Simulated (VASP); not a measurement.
These are PBE GGA, VASP's PBE PAW potentials (set 64) (plane waves; VASP) values and carry that method's errors.

VASP ran on this input.

**POSCAR**
```
Al3Sc(100) slab
4.1069840
  0.9999998978   0.0000000000   0.0000000000
  0.0000000000   0.9999998978   0.0000000000
  0.0000000000   0.0000000000   6.6585359049
Sc Al
3 9
Cartesian
  0.0000000000   0.9999998978   2.0726393108
  0.9999998978   0.9999998978   3.0753578450
  0.0000000000   0.9999998978   4.0750467613
  0.4999999489   0.4999999489   2.0968353716
  0.0000000000   0.4999999489   2.5704258139
  0.4999999489   0.9999998978   2.5704258139
  0.4999999489   0.4999999489   3.0798570257
  0.9999998978   0.4999999489   3.5765710211
  0.4999999489   0.9999998978   3.5765710211
  0.4999999489   0.4999999489   4.0847724945
  0.0000000000   0.4999999489   4.5863564752
  0.4999999489   0.9999998978   4.5863564752
```

**INCAR**
```
SYSTEM  =  Al3Sc(100) slab
PREC  =  Normal; ENCUT  =  400; LREAL  =  .FALSE.
LASPH  =  .TRUE.
EDIFF  =  1E-6; NELM  =  100; NELMIN  =  4
ALGO  =  Normal; LMAXMIX  =  4
ISMEAR  =  1; SIGMA  =  0.1
GGA  =  PE
LWAVE  =  .FALSE.; LCHARG  =  .FALSE.; LORBIT  =  11
LVHAR  =  .TRUE.
DIPOL  =  0.5 0.5 0.5
LDIPOL  =  .TRUE.; IDIPOL  =  3
```

### KPOINTS
```
Automatic mesh
0
Gamma
7 7 1
0 0 0
```

POTCAR, in this order: Sc_sv Al (PBE.64 set). Program: vasp_std. Read from the step before: WAVECAR.

The resulting files:

OSZICAR:
```
       N       E                     dE             d eps       ncg     rms          rms(c)
DAV:   1    -0.550433385816E+02   -0.55043E+02   -0.19642E-02  1328   0.479E-01    0.148E-01
DAV:   2    -0.551726081976E+02   -0.12927E+00   -0.12018E+00  1200   0.393E+00    0.109E+00
DAV:   3    -0.550394369180E+02    0.13317E+00   -0.81754E-01  1304   0.312E+00    0.562E-02
DAV:   4    -0.550403662571E+02   -0.92934E-03   -0.10973E-02  1160   0.371E-01    0.248E-02
DAV:   5    -0.550403800842E+02   -0.13827E-04   -0.42934E-04  1104   0.101E-01    0.130E-02
DAV:   6    -0.550403764525E+02    0.36317E-05   -0.29991E-05  1144   0.348E-02    0.729E-03
DAV:   7    -0.550403752407E+02    0.12119E-05   -0.33051E-06   776   0.101E-02    0.548E-03
DAV:   8    -0.550403751278E+02    0.11287E-06   -0.10435E-06   664   0.687E-03
   1 F= -.55040375E+02 E0= -.55041330E+02  d E =0.286426E-02
```

OUTCAR:
```
------------------------ aborting loop because EDIFF is reached ----------------------------------------
  FORCE on cell =-STRESS in cart. coord.  units (eV):
  Direction    XX          YY          ZZ          XY          YZ          ZX
  --------------------------------------------------------------------------------------
  Total       -3.5924376     -3.5924376      0.4245316      0.0000000      0.0000000      0.0000000
  in kB      -12.4782053    -12.4782053      1.4745956      0.0000000      0.0000000      0.0000000
  external PRESSURE =      -7.8272717 kB  Pullay stress =       0.0000000 kB
  volume of cell :      461.26
      direct lattice vectors                 reciprocal lattice vectors
     4.106983580  0.000000000  0.000000000     0.243487703  0.000000000  0.000000000
     0.000000000  4.106983580  0.000000000     0.000000000  0.243487703  0.000000000
     0.000000000  0.000000000 27.346500425     0.000000000  0.000000000  0.036567750
 POSITION                                       TOTAL-FORCE (eV/Angst)
 -----------------------------------------------------------------------------------
      0.00000      0.00000      8.51230        -0.000000     -0.000000     -0.008205
      0.00000      0.00000     12.63045        -0.000000      0.000000      0.002208
      0.00000      0.00000     16.73615        -0.000000     -0.000000      0.011271
      2.05349      2.05349      8.61167        -0.000000     -0.000000     -0.024564
      0.00000      2.05349     10.55670         0.000000      0.000000     -0.007261
      2.05349      0.00000     10.55670        -0.000000     -0.000000     -0.007261
      2.05349      2.05349     12.64892        -0.000000     -0.000000     -0.024380
      0.00000      2.05349     14.68892        -0.000000     -0.000000      0.007269
      2.05349      0.00000     14.68892        -0.000000     -0.000000      0.007269
      2.05349      2.05349     16.77610         0.000000     -0.000000      0.004639
      0.00000      2.05349     18.83609        -0.000000     -0.000000      0.019508
      2.05349      0.00000     18.83609        -0.000000     -0.000000      0.019508
 -----------------------------------------------------------------------------------
    total drift:                               -0.000000     -0.000000     -0.003823
  FREE ENERGIE OF THE ION-ELECTRON SYSTEM (eV)
  ---------------------------------------------------
  free  energy   TOTEN  =       -55.0403751278 eV

  energy  without entropy=      -55.0432393862  energy(sigma->0) =      -55.04132988

 total charge

# of ion       s       p       d       tot
------------------------------------------
    1        2.185   6.099   1.128   9.412
    2        2.183   6.137   1.267   9.587
    3        2.189   6.139   1.243   9.571
    4        0.458   0.359   0.000   0.817
    5        0.415   0.378   0.000   0.793
    6        0.415   0.378   0.000   0.793
    7        0.426   0.368   0.000   0.794
    8        0.418   0.376   0.000   0.794
    9        0.418   0.376   0.000   0.794
   10        0.429   0.362   0.000   0.791
   11        0.444   0.311   0.000   0.755
   12        0.444   0.311   0.000   0.755
--------------------------------------------------
tot         10.425  21.594   3.637  35.656
```
(Selected blocks of OUTCAR.)

The cell is a thin slab with vacuum, built from Al3Sc (L1_2): (100) face.
